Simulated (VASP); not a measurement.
Output of a VASP run:

### OUTCAR
```
 ion  position               nearest neighbor table
   1  0.000  0.000  0.000-   2 2.58   3 2.58   3 2.58   2 2.58   3 2.58   2 2.58
   2  0.333  0.667  0.251-   1 2.58   1 2.58   1 2.58
   3  0.667  0.333  0.749-   1 2.58   1 2.58   1 2.58
  LATTYP: Found a hexagonal cell.
 ALAT       =     3.6726713607
 C/A-ratio  =     1.5994370308
 Subroutine PRICEL returns:
 Original cell was already a primitive cell.
 Subroutine GETGRP returns: Found 12 space group operations
The static configuration has the point symmetry D_3d.
The dynamic configuration has the point symmetry D_3d.
 Subroutine INISYM returns: Found 12 space group operations
 Subroutine IBZKPT returns following result:
 Found     28 irreducible k-points:

 Following reciprocal coordinates:
            Coordinates               Weight
  0.000000  0.000000  0.000000      1.000000
  0.142857 -0.000000  0.000000      6.000000
  0.285714  0.000000  0.000000      6.000000
  0.428571  0.000000  0.000000      6.000000
  0.142857  0.142857  0.000000      6.000000
  0.285714  0.142857  0.000000     12.000000
  0.428571  0.142857  0.000000      6.000000
  0.285714  0.285714  0.000000      6.000000
  0.000000  0.000000  0.250000      2.000000
  0.142857 -0.000000  0.250000      6.000000
 -0.000000  0.142857  0.250000      6.000000
  0.285714  0.000000  0.250000      6.000000
  0.000000  0.285714  0.250000      6.000000
  0.428571  0.000000  0.250000      6.000000
  0.000000  0.428571  0.250000      6.000000
  0.142857  0.142857  0.250000     12.000000
  0.285714  0.142857  0.250000     12.000000
 -0.142857  0.428571  0.250000     12.000000
  0.428571  0.142857  0.250000     12.000000
  0.285714  0.285714  0.250000     12.000000
  0.000000  0.000000  0.500000      1.000000
  0.142857 -0.000000  0.500000      6.000000
  0.285714  0.000000  0.500000      6.000000
  0.428571  0.000000  0.500000      6.000000
  0.142857  0.142857  0.500000      6.000000
  0.285714  0.142857  0.500000     12.000000
  0.428571  0.142857  0.500000      6.000000
  0.285714  0.285714  0.500000      6.000000
   k-points           NKPTS =     28   k-points in BZ     NKDIM =     28   number of bands    NBANDS=     16
   number of dos      NEDOS =    301   number of ions     NIONS =      3
   total plane-waves  NPLWV =  37632
   dimension x,y,z NGX =    28 NGY =   28 NGZ =   48
   dimension x,y,z NGXF=    56 NGYF=   56 NGZF=   96
   ions per type =               1   2
   PREC   = accura    normal or accurate (medium, high low for compatibility)
   ISTART =      0    job   : 0-new  1-cont  2-samecut
   ICHARG =      2    charge: 1-file 2-atom 10-const
   ISPIN  =      1    spin polarized calculation?
   LNONCOLLINEAR =      F non collinear calculations
   LSORBIT =      F    spin-orbit coupling
   INIWAV =      1    electr: 0-lowe 1-rand  2-diag
   ENCUT  =  520.0 eV  38.22 Ry    6.18 a.u.   6.83  6.83 10.92*2*pi/ulx,y,z
   NELM   =    100;   NELMIN=  2; NELMDL= -5     # of ELM steps
   EDIFF  = 0.1E-06   stopping-criterion for ELM
   LREAL  =      F    real-space projection
   NLSPLINE    = F    spline interpolate recip. space projectors
   LMAXMIX     =    4 max onsite mixed and CHGCAR
   VOSKOWN=      0    Vosko Wilk Nusair interpolation
   EDIFFG = -.1E-01   stopping-criterion for IOM
   NSW    =     30    number of steps for IOM
   NBLOCK =      1;   KBLOCK =     30    inner block; outer block
   IBRION =      2    ionic relax: 0-MD 1-quasi-New 2-CG
   NFREE  =      1    steps in history (QN), initial steepest desc. (CG)
   ISIF   =      4    stress and relaxation
   ISYM   =      2    0-nonsym 1-usesym 2-fastsym
   TEIN   =    0.0    initial temperature
   TEBEG  =    0.0;   TEEND  =   0.0 temperature during run
   SMASS  =  -3.00    Nose mass-parameter (am)
   PSTRESS=    0.0 pullay stress
   NELECT =      24.0000    total number of electrons
   EFERMI =   0.00;   METHOD = LEGACY
   ISMEAR =     0;   SIGMA  =   0.05  broadening in eV -4-tet -1-fermi 0-gaus
...
```

File OSZICAR:
```
...
DAV:   1    -0.163135179066E+02   -0.63437E-02   -0.58409E-01   896   0.408E+00    0.584E-01
DAV:   2    -0.163145629021E+02   -0.10450E-02   -0.24807E-02  1016   0.975E-01    0.240E-01
DAV:   3    -0.163144355663E+02    0.12734E-03   -0.60841E-04  1416   0.165E-01    0.151E-01
DAV:   4    -0.163143920635E+02    0.43503E-04   -0.54253E-04  1024   0.137E-01    0.301E-02
DAV:   5    -0.163143868888E+02    0.51748E-05   -0.49762E-05  1040   0.460E-02    0.166E-02
DAV:   6    -0.163143848930E+02    0.19958E-05   -0.20135E-05  1072   0.252E-02    0.830E-03
DAV:   7    -0.163143851859E+02   -0.29290E-06   -0.19173E-06  1176   0.912E-03    0.123E-03
DAV:   8    -0.163143851522E+02    0.33663E-07   -0.10745E-07   616   0.215E-03
   2 F= -.16314385E+02 E0= -.16314385E+02  d E =-.721096E-02
       N       E                     dE             d eps       ncg     rms          rms(c)
DAV:   1    -0.163161120333E+02   -0.17268E-02   -0.61461E-01   896   0.418E+00    0.602E-01
DAV:   2    -0.163171835129E+02   -0.10715E-02   -0.25916E-02  1016   0.100E+00    0.249E-01
DAV:   3    -0.163170452810E+02    0.13823E-03   -0.64363E-04  1416   0.169E-01    0.157E-01
DAV:   4    -0.163169996014E+02    0.45680E-04   -0.56008E-04  1008   0.140E-01    0.305E-02
DAV:   5    -0.163169943818E+02    0.52196E-05   -0.51944E-05  1016   0.470E-02    0.172E-02
DAV:   6    -0.163169925353E+02    0.18465E-05   -0.20331E-05  1072   0.255E-02    0.855E-03
DAV:   7    -0.163169928000E+02   -0.26473E-06   -0.20507E-06  1168   0.934E-03    0.128E-03
DAV:   8    -0.163169927729E+02    0.27078E-07   -0.11505E-07   584   0.220E-03
   3 F= -.16316993E+02 E0= -.16316993E+02  d E =-.981858E-02
       N       E                     dE             d eps       ncg     rms          rms(c)
DAV:   1    -0.163226684618E+02   -0.56757E-02   -0.25755E-01   896   0.402E+00    0.421E-01
DAV:   2    -0.163189101789E+02    0.37583E-02   -0.16475E-02  1072   0.850E-01    0.211E-01
DAV:   3    -0.163183545492E+02    0.55563E-03   -0.13117E-03  1216   0.246E-01    0.888E-02
DAV:   4    -0.163182090371E+02    0.14551E-03   -0.38360E-04  1232   0.142E-01    0.283E-02
DAV:   5    -0.163182052634E+02    0.37737E-05   -0.44637E-05  1192   0.430E-02    0.128E-02
DAV:   6    -0.163182069457E+02   -0.16823E-05   -0.51115E-06  1160   0.148E-02    0.585E-03
DAV:   7    -0.163182076117E+02   -0.66602E-06   -0.14973E-06  1080   0.796E-03    0.217E-03
DAV:   8    -0.163182077329E+02   -0.12125E-06   -0.13966E-07   888   0.280E-03    0.105E-03
DAV:   9    -0.163182077356E+02   -0.27060E-08   -0.53034E-08   512   0.138E-03
   4 F= -.16318208E+02 E0= -.16318208E+02  d E =-.121496E-02
       N       E                     dE             d eps       ncg     rms          rms(c)
DAV:   1    -0.163202498390E+02   -0.20421E-02   -0.10182E-01   896   0.253E+00    0.264E-01
DAV:   2    -0.163187572919E+02    0.14925E-02   -0.65254E-03  1072   0.535E-01    0.133E-01
DAV:   3    -0.163185380068E+02    0.21929E-03   -0.51891E-04  1224   0.155E-01    0.558E-02
DAV:   4    -0.163184806599E+02    0.57347E-04   -0.15085E-04  1240   0.885E-02    0.179E-02
DAV:   5    -0.163184790812E+02    0.15787E-05   -0.17813E-05  1160   0.272E-02    0.808E-03
DAV:   6    -0.163184797560E+02   -0.67477E-06   -0.20417E-06  1168   0.934E-03    0.369E-03
DAV:   7    -0.163184800300E+02   -0.27396E-06   -0.59306E-07  1040   0.502E-03    0.136E-03
DAV:   8    -0.163184800745E+02   -0.44580E-07   -0.54079E-08   560   0.177E-03
   5 F= -.16318480E+02 E0= -.16318480E+02  d E =-.148730E-02
```

File OUTCAR:
```
------------------------ aborting loop because EDIFF is reached ----------------------------------------
  FORCE on cell =-STRESS in cart. coord.  units (eV):
  Direction    XX          YY          ZZ          XY          YZ          ZX
  --------------------------------------------------------------------------------------
  Total       -0.3940697     -0.3940697     -0.3674640      0.0000000      0.0000000      0.0000000
  in kB       -9.2010979     -9.2010980     -8.5798833      0.0000000      0.0000000      0.0000000
  external PRESSURE =      -8.9940264 kB  Pullay stress =       0.0000000 kB
  volume of cell :       68.62
      direct lattice vectors                 reciprocal lattice vectors
     1.826394483 -3.163408058  0.000000000     0.273763420 -0.158057383  0.000000000
     1.826394483  3.163408058  0.000000000     0.273763420  0.158057383  0.000000000
    -0.000000000  0.000000000  5.938328021    -0.000000000  0.000000000  0.168397569
 POSITION                                       TOTAL-FORCE (eV/Angst)
 -----------------------------------------------------------------------------------
      0.00000     -0.00000      0.00000         0.000000      0.000000      0.000000
      1.82639      1.05447      1.45828         0.000000     -0.000000     -0.004457
      1.82639     -1.05447      4.48005        -0.000000     -0.000000      0.004457
 -----------------------------------------------------------------------------------
    total drift:                               -0.000000      0.000000      0.000000
  FREE ENERGIE OF THE ION-ELECTRON SYSTEM (eV)
  ---------------------------------------------------
  free  energy   TOTEN  =       -16.3184800745 eV

  energy  without entropy=      -16.3184800745  energy(sigma->0) =      -16.31848007

 reached required accuracy - stopping structural energy minimisation
```
(Selected blocks of OUTCAR.)

File POSCAR:
```
ZrS2
1
    1.8363356708    -3.1806267036     0.0000000000
    1.8363356708     3.1806267036     0.0000000000
    0.0000000000     0.0000000000     5.8742065763
Zr S
1 2
Direct
  0.0000000000   0.0000000000   0.0000000000
  0.3333330000   0.6666670000   0.2511385672
  0.6666670000   0.3333330000   0.7488614328
```

Reconstruct the remaining input files.

This is not unique; one that fits is the input of the run itself, vdW-DF-cx, plane waves, VASP's PBE PAW potentials (set 64).

**KPOINTS**
```
K-points
0
gamma
  7 7 4
0 0 0
```

INCAR:
```
! general
SYSTEM   = ZrS2
PREC     = Accurate
ENCUT    = 520
LREAL    = .False.
LASPH    = .True.

! electronic loop
EDIFF    = 1E-7
NELM     = 100
ALGO     = Normal
LMAXMIX  = 4

! smearing
ISMEAR   = 0
SIGMA    = 0.05

! functional
GGA      = CX
LUSE_VDW = .True.
AGGAC    = 0.0

! ions
IBRION   = 2
NSW      = 30
ISIF     = 4
EDIFFG   = -0.01

! output
LWAVE    = .False.
LCHARG   = .False.
```

POTCAR, in this order: Zr_sv S (PBE.64 set). Program: vasp_std.

The compound is ZrS2 in the 1T layered structure. This cell is one point of a volume scan, at 1.03 of the reference volume. Symmetry was kept, so distortions that lower it aren't found.
